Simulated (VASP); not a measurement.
Computed with PBEsol GGA, VASP's PBE PAW potentials (set 64) (plane waves; VASP 6.6.1).

VASP input:

### INCAR
```
ALGO = Normal
EDIFF = 1E-6
EDIFFG = -0.02
ENCUT = 620
GGA = PS
IBRION = 2
ISIF = 3
ISMEAR = 1
LASPH = .TRUE.
LCHARG = .FALSE.
LMAXMIX = 4
LREAL = .FALSE.
LWAVE = .FALSE.
NELM = 100
NSW = 40
PREC = Accurate
PSTRESS = 300
SIGMA = 0.1
SYSTEM = SnO
```

**KPOINTS**
```
kpoints
0
Gamma
  12 12 5
```

File POSCAR:
```
SnO
1.0
  2.9753043402   0.0000000000   0.0000000000
 -1.4876521699   2.5766887714   0.0000000000
  0.0000000000   0.0000000000   6.5350996773
Sn O
2 2
Direct
  0.0000000000   1.0000000000   0.0000000000
  0.0000000000   1.0000000000   0.5000000000
  0.3333330000   0.6666670000   0.2500000000
  0.6666670000   0.3333330000   0.7500000000
```

POTCAR, in this order: Sn_d O (PBE.64 set). Program: vasp_std.

Unless said otherwise, spin-orbit coupling is left out, though it shifts the bands of the heavy elements here.

Task: Estimate the energy per atom (σ→0, without the PV term), band gap (on the k-mesh).

Result: 
```yaml
energy per atom (σ→0): -5.286 eV/atom
band gap (on the k-mesh): none (metal, semimetal or under 0.01 eV)
```

**OSZICAR**
```
...
DAV:   8    -0.211519640089E+02    0.24743E-01   -0.20103E-01  3240   0.316E+00    0.604E-01
DAV:   9    -0.211443965465E+02    0.75675E-02   -0.20916E-02  4712   0.163E+00    0.110E-01
DAV:  10    -0.211446498234E+02   -0.25328E-03   -0.27866E-03  3448   0.512E-01    0.567E-02
DAV:  11    -0.211446363901E+02    0.13433E-04   -0.17017E-04  3696   0.113E-01    0.148E-02
DAV:  12    -0.211446356922E+02    0.69791E-06   -0.26771E-05  3576   0.448E-02    0.127E-02
DAV:  13    -0.211446334650E+02    0.22272E-05   -0.79648E-06  2968   0.231E-02    0.274E-03
DAV:  14    -0.211446334143E+02    0.50797E-07   -0.46024E-07  1704   0.781E-03
   1 F= -.11763480E+02 E0= -.11763506E+02  d E =-.117635E+02
```

The structure was generated: SnO was put into the NiAs type type (P6_3/mmc), which need not be its known phase. It was relaxed first under an external pressure of 30 GPa. F and E0 in the last line of the OSZICAR include the PV term of that pressure, which the energy per atom leaves out.
